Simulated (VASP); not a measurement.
Input:

```
LiH
1.0
    0.00000     2.04000     2.04000
    2.04000     0.00000     2.04000
    2.04000     2.04000     0.00000
Li H
1 1
Direct
  0.00000   0.00000   0.00000
  0.50000   0.50000   0.50000
```

Calculation: RPA correlation on PBE orbitals, VASP's PBE PAW potentials (set 64) (plane waves; VASP). Run with PREC = Normal, 500 eV cut-off, 4×4×4 Γ-centred mesh, Gaussian smearing of 0.010 eV, potentials Li_sv_GW H_GW.

The mesh is coarse, so the correlation energy is not converged in k-points.

Problem. The job: LiH (rock salt), 2 atoms, RPA@PBE, RPA step (444 bands), 500 eV, 4×4×4 Γ-centred mesh. Roughly how much core time does it take on a busy server core?

Solution. About 80 core-seconds (one run on a shared machine, a rough figure). It had 8 irreducible k-points, 444 bands, up to 444 plane waves and 0 electronic steps.

The compound is LiH in the rock salt structure. The cell was not relaxed at this level. The k-mesh is coarse (spacing up to 0.67 per Å, 2π included), so the numbers may not be converged in it.
